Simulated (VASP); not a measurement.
Here is the system:

```yaml
crystal:
  lattice:
    - [0.00000, 2.11140, 2.11140]
    - [2.11140, 0.00000, 2.11140]
    - [2.11140, 2.11140, 0.00000]
  atoms:
    - { symbol: V, position: [0.00000, 0.00000, 0.00000] }
    - { symbol: N, position: [0.50000, 0.50000, 0.50000] }
```

The numbers are results of PBE GGA + U (Dudarev), VASP's PBE PAW potentials (set 64) (plane waves; VASP), not measurements. Settings: 520 eV cut-off, 13×13×13 Γ-centred mesh, first-order Methfessel-Paxton smearing of 0.10 eV, potentials V_sv N, U − J: V 3.00 eV.

Task: Give the stress tensor in GPa (positive for a compressed cell).

Result: 
```
-13.19    0.00    0.00
  0.00  -13.19    0.00
  0.00    0.00  -13.19
```
The pressure is its mean diagonal, -13.19 GPa.

The compound is VN in the rock salt structure, which distorts at low temperature. The cell was not relaxed at this level. The run is one of a series of settings (LDAU = .TRUE., LDAUJ = 0 0, LDAUL = 2 -1, LDAUTYPE = 2, LDAUU = 3.0 0 against the base run), some of them coarse on purpose. The run is not spin-polarised, so no magnetic state was tried. VASP warned that the highest band is occupied, so more bands are needed.
